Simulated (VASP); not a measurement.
A cell of SnP (space group Fm-3m) near equilibrium:

```yaml
crystal:
  lattice:
    - [0.00000, 2.75934, 2.75934]
    - [2.75934, 0.00000, 2.75934]
    - [2.75934, 2.75934, 0.00000]
  atoms:
    - { symbol: Sn, position: [0.50000, 0.50000, 0.50000] }
    - { symbol: P, position: [0.00000, 0.00000, 0.00000] }
```

The numbers are results of PBEsol GGA, VASP's PBE PAW potentials (set 64) (plane waves; VASP 6.6.1), not measurements.

```json
[
 {"run": "as it is", "ΔE (meV/atom)": "0.0", "σxx": "-0.03", "σyy": "-0.03", "σzz": "-0.03", "largest shear component, with its sign (GPa)": "0.00"},
 {"run": "after one change", "ΔE (meV/atom)": "17.5", "σxx": "-5.99", "σyy": "-1.23", "σzz": "-1.23", "largest shear component, with its sign (GPa)": "0.00"}
]
```
Stress is in GPa, positive when the cell is compressed.

**Question.** Name the change that produced these shifts.
A) uniaxial strain of +4.0 % along x
B) biaxial strain of -4.0 % in the xy plane
C) uniaxial strain of -1.5 % along y

**Answer.** A, uniaxial strain of +4.0 % along x

The structure comes from a computed database's SnP entry (Fm-3m); how it stands against other phases isn't given here. The electron count is odd and the run is not spin-polarised, which forces a metal.
